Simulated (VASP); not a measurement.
Bulk AlAs (zinc blende), without vacuum, strained as in a (110) film: the cubic axis that lies in the film plane is strained, the other in-plane axis is held, and the normal axis and ions are relaxed with LDA. Gaps from LDA in VASP (PAW), over mesh and path in the film cell's folded zone.

```json
[
 {"strain (%)": "-1", "gap (eV)": "1.173"},
 {"strain (%)": "+1", "gap (eV)": "1.291"}
]
```

Take the line through the two rows and predict the gap at +2 %.

The slope is 0.059 eV per cent, which gives 1.232 + (0.059)(+2) = 1.35 eV. The run gave 1.25 eV, -0.10 eV from the line, so the dependence isn't linear over this range; another valley or band may have taken over.

Runs of the series that failed, ran out of time, didn't relax or are held back are left out.

The compound is AlAs in the zinc blende structure.
